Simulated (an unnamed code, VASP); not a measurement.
**Cross-check of Mo7Ru9 (random alloy of the hcp Ru-Mo line, x = 0.4375) between VASP and the unnamed code**

One calculation is typed for both programs; each brings its own data sets. How far apart do they land? The cell is taken from a series of runs on this material, whose earlier steps may have relaxed, scaled, displaced or heated it; both programs get it as it stands.

Program: the unnamed code. Level of theory: plane waves, with VASP 6.6.1 beside it; PBE. Results are calculated unless marked as measured.

**1. Set-up**

The cell holds 64 atoms: 28 Mo and 36 Ru. Its edges and angles: a = 11.073 Å, b = 11.079 Å, c = 8.879 Å, α = 89.9°, β = 90.1°, γ = 120.4°. It derives from Ru (hcp Ru-Mo), repeated 4×4×2. Hcp Ru-Mo: 64 atoms, 28 of 64 Ru sites given to Mo at random, cell and internal coordinates interpolated linearly between the end members (Vegard's rule); (so at first; earlier steps may have moved the atoms), displaced by a Gaussian of 0.02 A. Lattice constants are starting values near those of PBE.

**2. VASP: single point, PBE**

A single point takes one fixed geometry, so differences don't come from the geometry; what else differs is listed under the comparison.

Lines of VASP's logs that name or quote its potential files are left out.

Input file INCAR:

```
SYSTEM = Mo7Ru9
PREC = Accurate
ENCUT = 500
EDIFF = 1E-06
NELM = 120
ISMEAR = -1
SIGMA = 0.1
LREAL = Auto
ALGO = Normal
GGA = PE
NBANDS = 520
LASPH = .TRUE.
LORBIT = 11
LWAVE = .FALSE.
LCHARG = .FALSE.
ISIF = 2
GGA_COMPAT = .FALSE.
KPAR = 8
```

Input file POSCAR:

```
Mo7Ru9
1.0
   11.0730900000     -0.0356500000     -0.0052000000
   -5.5674200000      9.5789500000      0.0101600000
   -0.0041800000      0.0070300000      8.8787600000
Mo Ru
28 36
Direct
    0.9982100000      0.9975400000      0.0112300000
    0.0819900000      0.1661900000      0.7383200000
    0.0863300000      0.4155900000      0.2426200000
    0.0834600000      0.4133300000      0.7595100000
    0.0853600000      0.6705500000      0.2522900000
    0.0026300000      0.4999600000      0.5053700000
    0.0046600000      0.7467400000      0.9975000000
    0.0857600000      0.9205000000      0.7403700000
    0.2572000000      0.9977300000      0.0030700000
    0.3324400000      0.1722800000      0.2524100000
    0.2540200000      0.0005700000      0.4956900000
    0.2451600000      0.2475000000      0.9976400000
    0.2561600000      0.5093800000      0.0025300000
    0.2550900000      0.5038700000      0.5033800000
    0.5793000000      0.1638600000      0.2529100000
    0.5062200000      0.2494600000      0.9868700000
    0.5874500000      0.4187000000      0.7397200000
    0.5004700000      0.5006300000      0.0080200000
    0.5728500000      0.6711900000      0.7434200000
    0.7448100000      0.0013400000      0.9896900000
    0.8302800000      0.1642100000      0.2518000000
    0.7481500000      0.9991900000      0.5109000000
    0.8304600000      0.4109500000      0.7563700000
    0.7516000000      0.4973800000      0.0194400000
    0.7490600000      0.4981300000      0.4821000000
    0.8366600000      0.6710000000      0.7473500000
    0.7481400000      0.7503100000      0.0092600000
    0.7477000000      0.7478200000      0.4943400000
    0.0839600000      0.1657200000      0.2559500000
    0.0017100000      0.0006800000      0.4967700000
    0.9973800000      0.2480600000      0.0028900000
    0.9989800000      0.2476800000      0.4977200000
    0.0016100000      0.5009600000      0.0017600000
    0.0877700000      0.6666400000      0.7450800000
    0.0831600000      0.9177800000      0.2548300000
    0.0014900000      0.7502500000      0.5020100000
    0.3319700000      0.1649300000      0.7437700000
    0.3349400000      0.4196800000      0.2544200000
    0.2477700000      0.2481300000      0.5025200000
    0.3341900000      0.4162400000      0.7460500000
    0.3336900000      0.6686900000      0.2500700000
    0.3326900000      0.6703000000      0.7486200000
    0.2511400000      0.7492300000      0.9999800000
    0.3353800000      0.9153600000      0.2509300000
    0.2518100000      0.7515300000      0.5018200000
    0.3332000000      0.9148900000      0.7523300000
    0.5018000000      0.9996200000      0.0003300000
    0.5013900000      0.0012300000      0.4968500000
    0.5813200000      0.1629400000      0.7462400000
    0.5808000000      0.4173400000      0.2541600000
    0.5031200000      0.2499700000      0.5029900000
    0.5808200000      0.6667900000      0.2529600000
    0.5014500000      0.5007400000      0.4977100000
    0.5011000000      0.7542400000      0.0020000000
    0.5851600000      0.9173300000      0.2492400000
    0.4990100000      0.7531100000      0.4989800000
    0.5789800000      0.9154700000      0.7494200000
    0.8315000000      0.1665500000      0.7483600000
    0.7511600000      0.2492500000      0.9993900000
    0.8356400000      0.4185600000      0.2509100000
    0.7483200000      0.2497500000      0.5023600000
    0.8352900000      0.6698900000      0.2509700000
    0.8349000000      0.9200600000      0.2524400000
    0.8287700000      0.9158300000      0.7491600000
```

Input file KPOINTS:

```
Automatic mesh
0
Gamma
2 2 2
0 0 0
```

The projector-augmented-wave data sets are Mo_sv and Ru_pv (PBE family, release 64).

Command:

```bash
$ mpirun -np 8 vasp_std
```

Numbers of over 12 decimals in the logs are rounded to 6 here.

Output:

```text
[banner, memory and clock lines left out]
running    8 mpi-ranks, on    1 nodes
[...]
|                                                                             |
|           W    W    AA    RRRRR   N    N  II  N    N   GGGG   !!!           |
|           W    W   A  A   R    R  NN   N  II  NN   N  G    G  !!!           |
|           W    W  A    A  R    R  N N  N  II  N N  N  G       !!!           |
|           W WW W  AAAAAA  RRRRR   N  N N  II  N  N N  G  GGG   !            |
|           WW  WW  A    A  R   R   N   NN  II  N   NN  G    G                |
|           W    W  A    A  R    R  N    N  II  N    N   GGGG   !!!           |
|                                                                             |
|     For optimal performance we recommend to set                             |
|       NCORE = 2 up to number-of-cores-per-socket                            |
|     NCORE specifies how many cores store one orbital (NPAR=cpu/NCORE).      |
|     This setting can greatly improve the performance of VASP for DFT.       |
|     The default, NCORE=1 might be grossly inefficient on modern             |
|     multi-core architectures or massively parallel machines. Do your        |
|     Unfortunately you need to use the default for GW and RPA                |
|     calculations (for HF NCORE is supported but not extensively tested      |
|     yet).                                                                   |
|                                                                             |

 LDA part: xc-table for (Slater+PW92), standard interpolation
 POSCAR, INCAR and KPOINTS ok, starting setup
[...]
entering main loop
       N       E                     dE             d eps       ncg     rms          rms(c)
DAV:   1     0.123677114311E+05    0.12368E+05   -0.52884E+05  8432   0.183E+03
DAV:   2    -0.163443255714E+02   -0.12384E+05   -0.12101E+05  8504   0.603E+02
DAV:   3    -0.644813607353E+03   -0.62847E+03   -0.59206E+03 10936   0.129E+02
DAV:   4    -0.676538292546E+03   -0.31725E+02   -0.30477E+02  9952   0.209E+01
[...]
DAV:  22    -0.636106811379E+03    0.37390E-05   -0.19912E-05  9496   0.130E-02    0.134E-02
DAV:  23    -0.636106807925E+03    0.34535E-05   -0.90616E-06  8752   0.944E-03    0.490E-03
DAV:  24    -0.636106807523E+03    0.40185E-06   -0.24301E-06  6280   0.463E-03
   1 F= -.63610681E+03 E0= -.63500135E+03  d E =-.221091E+01
```

OUTCAR, selected parts (step 2):

```text
  Total        1.2428013      1.0550931      1.1823282      0.1518938     -0.0815087      0.1148094
  in kB        2.1182979      1.7983579      2.0152242      0.2588959     -0.1389278      0.1956873
  external PRESSURE =       1.9772933 kB  Pullay stress =       0.0000000 kB

 POSITION                                       TOTAL-FORCE (eV/Angst)
 -----------------------------------------------------------------------------------
      5.49950      9.51988      0.10465        -0.001627      0.027795      0.018034
     -0.02045      1.59419      6.55663         0.000808     -0.020669      0.003079
     -1.35884      3.97954      2.15794        -0.003653     -0.001400     -0.003887
     -1.38020      3.96163      6.74727        -0.011888      0.006205      0.003211
     -2.78909      6.42190      2.24639         0.006047     -0.009741      0.003981
     -2.75648      4.79255      4.49212        -0.002220      0.000978     -0.004809
     -4.10998      7.15983      8.86413        -0.001031     -0.004320     -0.007750
     -4.17828      8.81957      6.58247        -0.004284      0.002348      0.008184
     -2.70680      9.54806      0.03606         0.010298     -0.001078     -0.010408
      2.72093      1.64018      2.24111        -0.009043      0.018551      0.020076
      2.80754     -0.00011      4.39980         0.008287     -0.001600      0.011181
      1.33257      2.36906      8.85905         0.000832      0.022923     -0.002700
      0.00054      4.87021      0.02631         0.015513     -0.000239     -0.015412
      0.01727      4.82099      4.47318         0.009182      0.005231     -0.006842
[...]
-----------------------------------------------------------------------------------
    total drift:                                0.008563     -0.005431     -0.001786

  FREE ENERGIE OF THE ION-ELECTRON SYSTEM (eV)
  ---------------------------------------------------
  free  energy   TOTEN  =      -636.1068075235 eV

  energy  without entropy=     -633.8958932588  energy(sigma->0) =     -635.00135039

[... 1 further part left out ...]
```

The run ends at a pressure of 0.20 GPa, with forces up to 0.033 eV/Å.

**3. The unnamed code: single point, PBE**

The unnamed code runs on its default PAW (the set named soft_2) files.

The same cell, functional, mesh and smearing now go to the unnamed code, which takes its cutoff from its data sets.

Input file input.yaml:

```yaml
crystal:
  lattice:
    - [11.07309, -0.03565, -0.0052]
    - [-5.56742, 9.57895, 0.01016]
    - [-0.00418, 0.00703, 8.87876]
  atoms:
    - { symbol: Mo, position: [0.99821, 0.99754, 0.01123] }
    - { symbol: Ru, position: [0.08396, 0.16572, 0.25595] }
    - { symbol: Ru, position: [0.00171, 0.00068, 0.49677] }
    - { symbol: Mo, position: [0.08199, 0.16619, 0.73832] }
    - { symbol: Ru, position: [0.99738, 0.24806, 0.00289] }
    - { symbol: Mo, position: [0.08633, 0.41559, 0.24262] }
    - { symbol: Ru, position: [0.99898, 0.24768, 0.49772] }
    - { symbol: Mo, position: [0.08346, 0.41333, 0.75951] }
    - { symbol: Ru, position: [0.00161, 0.50096, 0.00176] }
    - { symbol: Mo, position: [0.08536, 0.67055, 0.25229] }
    - { symbol: Mo, position: [0.00263, 0.49996, 0.50537] }
    - { symbol: Ru, position: [0.08777, 0.66664, 0.74508] }
    - { symbol: Mo, position: [0.00466, 0.74674, 0.9975] }
    - { symbol: Ru, position: [0.08316, 0.91778, 0.25483] }
    - { symbol: Ru, position: [0.00149, 0.75025, 0.50201] }
    - { symbol: Mo, position: [0.08576, 0.9205, 0.74037] }
    - { symbol: Mo, position: [0.2572, 0.99773, 0.00307] }
    - { symbol: Mo, position: [0.33244, 0.17228, 0.25241] }
    - { symbol: Mo, position: [0.25402, 0.00057, 0.49569] }
    - { symbol: Ru, position: [0.33197, 0.16493, 0.74377] }
    - { symbol: Mo, position: [0.24516, 0.2475, 0.99764] }
    - { symbol: Ru, position: [0.33494, 0.41968, 0.25442] }
    - { symbol: Ru, position: [0.24777, 0.24813, 0.50252] }
    - { symbol: Ru, position: [0.33419, 0.41624, 0.74605] }
    - { symbol: Mo, position: [0.25616, 0.50938, 0.00253] }
    - { symbol: Ru, position: [0.33369, 0.66869, 0.25007] }
    - { symbol: Mo, position: [0.25509, 0.50387, 0.50338] }
    - { symbol: Ru, position: [0.33269, 0.6703, 0.74862] }
    - { symbol: Ru, position: [0.25114, 0.74923, 0.99998] }
    - { symbol: Ru, position: [0.33538, 0.91536, 0.25093] }
    - { symbol: Ru, position: [0.25181, 0.75153, 0.50182] }
    - { symbol: Ru, position: [0.3332, 0.91489, 0.75233] }
    - { symbol: Ru, position: [0.5018, 0.99962, 0.00033] }
    - { symbol: Mo, position: [0.5793, 0.16386, 0.25291] }
    - { symbol: Ru, position: [0.50139, 0.00123, 0.49685] }
    - { symbol: Ru, position: [0.58132, 0.16294, 0.74624] }
    - { symbol: Mo, position: [0.50622, 0.24946, 0.98687] }
    - { symbol: Ru, position: [0.5808, 0.41734, 0.25416] }
    - { symbol: Ru, position: [0.50312, 0.24997, 0.50299] }
    - { symbol: Mo, position: [0.58745, 0.4187, 0.73972] }
    - { symbol: Mo, position: [0.50047, 0.50063, 0.00802] }
    - { symbol: Ru, position: [0.58082, 0.66679, 0.25296] }
    - { symbol: Ru, position: [0.50145, 0.50074, 0.49771] }
    - { symbol: Mo, position: [0.57285, 0.67119, 0.74342] }
    - { symbol: Ru, position: [0.5011, 0.75424, 0.002] }
    - { symbol: Ru, position: [0.58516, 0.91733, 0.24924] }
    - { symbol: Ru, position: [0.49901, 0.75311, 0.49898] }
    - { symbol: Ru, position: [0.57898, 0.91547, 0.74942] }
    - { symbol: Mo, position: [0.74481, 0.00134, 0.98969] }
    - { symbol: Mo, position: [0.83028, 0.16421, 0.2518] }
    - { symbol: Mo, position: [0.74815, 0.99919, 0.5109] }
    - { symbol: Ru, position: [0.8315, 0.16655, 0.74836] }
    - { symbol: Ru, position: [0.75116, 0.24925, 0.99939] }
    - { symbol: Ru, position: [0.83564, 0.41856, 0.25091] }
    - { symbol: Ru, position: [0.74832, 0.24975, 0.50236] }
    - { symbol: Mo, position: [0.83046, 0.41095, 0.75637] }
    - { symbol: Mo, position: [0.7516, 0.49738, 0.01944] }
    - { symbol: Ru, position: [0.83529, 0.66989, 0.25097] }
    - { symbol: Mo, position: [0.74906, 0.49813, 0.4821] }
    - { symbol: Mo, position: [0.83666, 0.671, 0.74735] }
    - { symbol: Mo, position: [0.74814, 0.75031, 0.00926] }
    - { symbol: Ru, position: [0.8349, 0.92006, 0.25244] }
    - { symbol: Mo, position: [0.7477, 0.74782, 0.49434] }
    - { symbol: Ru, position: [0.82877, 0.91583, 0.74916] }
kpoints:
  mp_grid: { grid: [2, 2, 2] }
hamiltonian:
  xc: pbe
scf:
  occupations: { method: fermi_dirac, width: 0.1 }
output:
  forces: true
  stress: true
  populations: true
  dos:
    method: { smearing: { sigma: 0.08 } }
    de: 0.05
    projected: { site_lists: { Mo: [Mo], Ru: [Ru] } }
  eigenvalues: true
  write_density: true
  write_potential: true
  volumetric_format: npy
```

Command:

```bash
$ dft run input.yaml --threads 9 --pin off --max-ram 76800MiB --backend cuda --events-out ev --progress --plain --runs-dir out
```

Output:

```text
Engine: dft, x86_64-unknown-linux-gnu
Pseudopotentials: kind: paw
Pseudopotential: Mo, paw, valence charge 14, recommended cutoff 420 eV (normal), Mo.paw
Pseudopotential: Ru, paw, valence charge 16, recommended cutoff 420 eV (normal), Ru.paw
Functional definition: PBE
  parameter kappa = 0.804
  parameter beta = 0.066725
  exchange = pbe_x(kappa = kappa, mu = beta*pi^2/3)
  correlation = pbe_c(beta = beta)
device memory: the entry about to start is reckoned to put 30.5 GiB on a device that reports 52.0 GiB free
GPU FFT provider: cuFFT
GPU libraries: cuBLAS 13.8.2, cuFFT 12.4.0, cuSOLVER 12.3.4
Crystal: 64 atoms, lattice volume = 939.994 Å³
Basis set: ecut = 420 eV, 18347 PW (Γ), exchange–correlation on 150×150×120 points (8 copies of the dense FFT grid, shifted against one another)
Bands: 581, of which v1, the nominal top of the filled ones, is band 484 counted from 1 (483 counted from 0)
Symmetry: 1 space group operations
Space group: P1 (ITA 1), of the structure as read, at distance tolerance 9.8e-5 Å
k-points: 8
Non-local potential: Mo, projectors of the file, l = 0: 3, l = 1: 2, l = 2: 2, l = 3: 1
Non-local potential: Ru, projectors of the file, l = 0: 3, l = 1: 2, l = 2: 2, l = 3: 1
PAW form: soft (Blöchl's): semilocal exchange-correlation on the pseudo side does not see the compensation charge
PAW one-centre angular grid: Mo, 590 points (default); XC on 64 Gauss nodes
PAW one-centre angular grid: Ru, 590 points (default); XC on 64 Gauss nodes
Initial density: superposition of atomic densities (neutral atoms: chi_scale 0, normalization atom), corrected by the library's trained network
Initial wavefunctions: pseudopotential atomic-orbital guess
GPU buffer pool allocated for 337500 grid points (all kernels)
GPU transforms: local potential and band sums: pruned to the plane-wave sphere, on 75×75×60
Functional: x = pbe(κ = 0.804, μ = 0.219515), c = pbe(β = 0.066725)
SCF iter   1: F=—  HF=-350398.873778 eV  |F-HF|=—  |Δ(HF+E_count)|=         —  Δρ=9.65e-3  dr2=1.60e0  ethr=1.77e-3  ⟨swp⟩=5.0  Hψ=14082  notcnv=0
preconditioner: auto → Kerker (q_TF=auto, 2.742 Å⁻¹)  [metal: Δε(μ)=0.004 eV  Ē_g=4.355 eV  σ=0.100 eV  W_gap=0.01  n_scr=318 (ndim 8)  ℏωp=25.9 eV  f_vac=0.000  D(μ)=67.28/eV (n_scr^D=734)]
SCF iter   2: F=—  HF=-350398.845756 eV  |F-HF|=—  |Δ(HF+E_count)|=   2.80e-2  Δρ=5.23e-3  dr2=4.94e-1  ethr=1.66e-4  ⟨swp⟩=1.0  Hψ=5352  notcnv=0
SCF iter   3: F=—  HF=-350398.835609 eV  |F-HF|=—  |Δ(HF+E_count)|=   1.01e-2  Δρ=6.96e-4  dr2=8.08e-3  ethr=5.10e-5  ⟨swp⟩=1.0  Hψ=4647  notcnv=0
SCF iter   4: F=—  HF=-350398.837532 eV  |F-HF|=—  |Δ(HF+E_count)|=   1.92e-3  Δρ=1.39e-4  dr2=2.90e-4  ethr=8.34e-7  ⟨swp⟩=2.5  Hψ=8356  notcnv=0
SCF iter   5: F=—  HF=-350398.833058 eV  |F-HF|=—  |Δ(HF+E_count)|=   4.47e-3  Δρ=4.47e-5  dr2=3.69e-5  ethr=3.00e-8  ⟨swp⟩=2.8  Hψ=6237  notcnv=0
SCF iter   6: F=—  HF=-350398.834433 eV  |F-HF|=—  |Δ(HF+E_count)|=   1.37e-3  Δρ=1.46e-5  dr2=2.67e-6  ethr=3.82e-9  ⟨swp⟩=2.1  Hψ=7210  notcnv=0
SCF iter   7: F=—  HF=-350398.834433 eV  |F-HF|=—  |Δ(HF+E_count)|=   1.94e-7  Δρ=3.16e-6  dr2=1.31e-7  ethr=2.76e-10  ⟨swp⟩=2.1  Hψ=8544  notcnv=0
SCF iter   8: F=-350398.834433 eV  HF=-350398.834433 eV  |F-HF|=2.56e-9  |Δ(HF+E_count)|=   9.20e-9  Δρ=6.18e-7  dr2=4.93e-9  ethr=1.03e-11  ⟨swp⟩=11.1  Hψ=33544  notcnv=0
SCF 1 converged in 8 iterations: F = -350398.834433 eV  dr2 = 4.93e-9
  greatest PAW one-centre occupation: 0.998 electrons in one spin orbital (limit 2), on the Mo atom at site 56 (counted from 0), in its partial waves of l = 0
SCF converged after 8 iterations
Free energy (F): -350398.834433 eV
Harris-Foulkes:  -350398.834433 eV  (|F-HF|=2.56e-9)
Internal energy: -350396.624540 eV  (E = F + TS)
E sigma→0 (E₀):  -350397.729486 eV
Entropy (-TS):   -2.209893 eV (-34.530 meV/atom)
Fermi energy:    21.740244 eV
--- Per-component energies (eV) ---
  E_band       = -3898.708761
  E_kinetic    = 30867.627800
  E_local      = -70763.158687  (includes V_loc(G=0)·N_el)
  E_nonlocal   = 16354.425929
  E_hartree    = 23341.978365
  E_xc         = -11997.195252
  E_vxc        = -15024.048103  (∫ρ·V_xc dr)
  E_paw        = -214225.265238  (= ΣΔE_a)
  E_vpaw       = -12017.510222  (= ΣTr[D̂ρ^β])
  E_aug_tail   = -0.005113  (compensation charges beyond the density's cutoff)
  E_ewald      = -123975.032342
  E_smearing   = -2.209893  (= −TS)
  E_closure    = -0.000000  (closes the sum)
  Σ components = -350398.834433   (vs F -350398.834433, Δ=0.00e0)
--- Forces (eV/Å), atoms counted from 1 ---
  atom   1  Mo    -0.00007257     0.02371479     0.01966622
  atom   2  Ru    -0.00069812    -0.02118459    -0.02070052
  atom   3  Ru    -0.00589033     0.01177706     0.00931553
  atom   4  Mo     0.00358902    -0.01903321     0.00088348
  atom   5  Ru     0.00520341    -0.00388586    -0.00890012
  atom   6  Mo    -0.00126698     0.00142319    -0.00866547
[...]
k-point 7: bands = [... 480 lower, 21.7250, 21.7534, 21.7804, 21.7953, 21.8212, 21.8761, 21.8819, 21.9142, ... 93 higher]
--- Löwdin populations: 64 sites ---
  site symbol       q [e]
     0     Mo     13.9016
     1     Ru     15.9375
     2     Ru     15.9239
     3     Mo     13.9111
     4     Ru     15.9276
     5     Mo     13.9252
     6     Ru     15.9241
     7     Mo     13.9255
     8     Ru     15.9353
     9     Mo     13.8996
    10     Mo     13.9139
    11     Ru     15.9358
    12     Mo     13.9159
    13     Ru     15.9334
    14     Ru     15.9404
    15     Mo     13.9013
    16     Mo     13.9256
    17     Mo     13.9066
    18     Mo     13.9182
    19     Ru     15.9328
    20     Mo     13.9131
    21     Ru     15.9397
    22     Ru     15.9329
    23     Ru     15.9303
[...]
56     Mo     13.9168
    57     Ru     15.9372
    58     Mo     13.9013
    59     Mo     13.9242
    60     Mo     13.9289
    61     Ru     15.9403
    62     Mo     13.9286
    63     Ru     15.9247
  spilling = 0.005042 (of n_electrons = 968.000000)
```

Wall time 8.2 s (1 × NVIDIA H100 80GB HBM3 with 9 threads of AMD EPYC 7R13 (Zen 3), shared host); peak memory 2.9 GiB.

Reading the cycles: dr2 is the Hartree energy of the density residual (eV), the measure of convergence; HF is the Harris–Foulkes estimate of the energy, which meets the free energy F at convergence.

**4. Side by side**

Known differences besides the potentials themselves: the data sets hold 968 valence electrons in the unnamed code (on its default PAW (the set named soft_2) files) and 896 in VASP; the cutoff is 420 eV in the unnamed code and 500 eV in VASP (PREC = Accurate, projectors in real space). Total energies have different zeros and are not compared.

Both answers:

```
      quantity  unnamed  VASP  difference
pressure (GPa)   -0.01  0.20       -0.21
```

The largest component of a force difference here is 13 meV/Å.

**5. What came out**

```json
{
  "difference in pressure (single point, PBE)": "-0.21 GPa"
}
```

**Reading.** The difference in pressure is -0.21 GPa (single point, PBE), within the 1 GPa picked in this series as the mark of a large difference. The data sets hold unlike numbers of valence electrons (968 in the unnamed code and 896 in VASP), so part of the differences may come from the potentials. How closely two codes agree says nothing of how well the functional describes the real material.

[Lines on the potential files, build, host, timing and source positions are cut from VASP's logs without a mark.]

[Logs are printed without paths, hosts, clocks, repeated set-up lines and the standing remarks that a program may print on its own settings, such as how far it seeks lower states.]

[Hosts, paths, dates, database ids (printed as entryN), source tags and the programs' standing remarks are cut or masked in the printed files.]

[VASP runs that did not converge can be left out without a line of their own.]
